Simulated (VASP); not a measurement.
Here is the system:

```
CELL_PARAMETERS angstrom
      0.00000     2.17000     2.17000
      2.17000     0.00000     2.17000
      2.17000     2.17000     0.00000
ATOMIC_POSITIONS crystal
  Be 0.25000 0.25000 0.25000
  Be 0.75000 0.75000 0.75000
  C  0.00000 0.00000 0.00000
```

Computed with PBE GGA, VASP's PBE PAW potentials (set 64) (plane waves; VASP). Run with 520 eV cut-off, 8×8×8 Γ-centred mesh, Gaussian smearing of 0.050 eV, potentials Be C.

**Question.** Give the stress tensor in GPa (positive for a compressed cell).

**Answer.** 
```
-1.21   0.00   0.00
 0.00  -1.21   0.00
 0.00   0.00  -1.21
```
The pressure is its mean diagonal, -1.21 GPa.

The compound is Be2C in the antifluorite structure. The cell was not relaxed at this level.
